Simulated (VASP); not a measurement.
Computed with PBE GGA, VASP's PBE PAW potentials (set 64) (plane waves; VASP).

A VASP calculation is set up with these files.

### KPOINTS
```
kpoints
0
Gamma
7 7 7
0 0 0
```

**INCAR**
```
! general
SYSTEM =ZnTe
PREC   =Accurate
ENCUT  =520   ! plane-wave cut-off (eV)
LREAL  =F
LASPH  =T   ! aspherical one-centre terms

! electronic loop
EDIFF  =1E-7   ! SCF stop (eV)
NELM   =100   ! most electronic steps
ALGO   =Normal   ! blocked Davidson
LMAXMIX=4   ! l cut-off of mixed one-centre charges

! smearing
ISMEAR =0
SIGMA  =0.05   ! width (eV)

! functional
GGA    =PE   ! PBE

! ions
ISIF   =2   ! forces and stress, cell fixed

! output
LWAVE  =F
LCHARG =F
```

POSCAR:
```
ZnTe
1.0
  0.0000000000   3.0288075868   3.0288075868
  3.0288075868   0.0000000000   3.0288075868
  3.0288075868   3.0288075868   0.0000000000
Zn Te
1 1
Direct
  0.0000000000   0.0000000000   0.0000000000
  0.2500000000   0.2500000000   0.2500000000
```

POTCAR, in this order: Zn Te (PBE.64 set). Program: vasp_std.

Unless said otherwise, spin-orbit coupling is left out, though it shifts the bands of the heavy elements here.

**Question.** Predict the energy per atom (σ→0), pressure, band gap (on the k-mesh).

**Answer.** 
```json
{
  "energy per atom (σ→0)": "-2.577 eV/atom",
  "band gap (on the k-mesh)": "1.36 eV",
  "pressure": "3.08 GPa"
}
```

**OSZICAR**
```
...
DAV:   9    -0.515361031455E+01   -0.20674E-03   -0.10447E-03   565   0.363E-01    0.135E-01
DAV:  10    -0.515363275901E+01   -0.22444E-04   -0.89103E-05   623   0.989E-02    0.956E-02
DAV:  11    -0.515368908901E+01   -0.56330E-04   -0.97044E-05   545   0.651E-02    0.421E-02
DAV:  12    -0.515368997155E+01   -0.88255E-06   -0.37828E-06   615   0.215E-02    0.170E-02
DAV:  13    -0.515369013352E+01   -0.16197E-06   -0.35443E-07   585   0.515E-03    0.133E-02
DAV:  14    -0.515369065640E+01   -0.52288E-06   -0.87625E-07   570   0.731E-03    0.170E-03
DAV:  15    -0.515369066817E+01   -0.11767E-07   -0.40238E-08   385   0.171E-03
   1 F= -.51536907E+01 E0= -.51536907E+01  d E =-.141018E-15
```

The compound is ZnTe in the zinc blende structure. This cell is one point of a volume scan, at 0.94 of the reference volume.
